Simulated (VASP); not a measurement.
```xyz
17
Lattice="5.1357 0.0000 0.0000 2.5679 4.4477 0.0000 0.0000 0.0000 20.3733" Properties=species:S:1:pos:R:3 pbc="T T T"
Cu     0.0000     0.0000     7.0417
Cu     2.5679     0.0000     7.0417
Cu     1.2839     2.2238     7.0417
Cu     3.8518     2.2238     7.0417
Cu     1.2839     0.7413     9.1383
Cu     3.8518     0.7413     9.1383
Cu     2.5679     2.9651     9.1383
Cu     5.1357     2.9651     9.1383
Cu     0.0000     1.4826    11.2350
Cu     2.5679     1.4826    11.2350
Cu     1.2839     3.7064    11.2350
Cu     3.8518     3.7064    11.2350
Cu     0.0000     0.0000    13.3316
Cu     2.5679     0.0000    13.3316
Cu     1.2839     2.2238    13.3316
Cu     3.8518     2.2238    13.3316
H      0.0000     0.0000    14.9713
```

All values below come from PBE GGA, VASP's PBE PAW potentials (set 64) (plane waves; VASP). Numerical set-up: PREC = Normal, EDIFF = 1E-5, 400 eV cut-off, 6×6×1 Γ-centred mesh, first-order Methfessel-Paxton smearing of 0.10 eV, potentials Cu H.

Task: The ions are relaxed. What does this cell relax into?

Result: 
```xyz
17
Lattice="5.1357 0.0000 0.0000 2.5679 4.4477 0.0000 0.0000 0.0000 20.3733" Properties=species:S:1:pos:R:3 pbc="T T T"
Cu     0.0000     0.0000     7.0997
Cu     2.5679     0.0007     7.0700
Cu     1.2845     2.2235     7.0700
Cu     3.8512     2.2235     7.0700
Cu     1.2878     0.7435     9.1574
Cu     3.8479     0.7435     9.1574
Cu     2.5679     2.9606     9.1574
Cu     5.1357     2.9651     9.1474
Cu     5.1357     1.4815    11.2282
Cu     2.5679     1.4826    11.2473
Cu     6.4205     3.7069    11.2282
Cu     3.8509     3.7069    11.2282
Cu     0.0000     0.0000    13.3208
Cu     2.5679     0.0003    13.3126
Cu     1.2841     2.2237    13.3126
Cu     3.8516     2.2237    13.3126
H      0.0000     0.0000    14.8384
```

Task: How much energy does the relaxation gain?

Result: The energy (σ→0) changes by -4.5 meV/atom, in 12 ionic steps.

The cell is a thin slab with vacuum, built from Cu (fcc): (111) face, H adsorbed on top of a Cu atom. Symmetry holds H over that atom during the relaxation, so it can't slide to a threefold hollow, where H binds more strongly on this face.
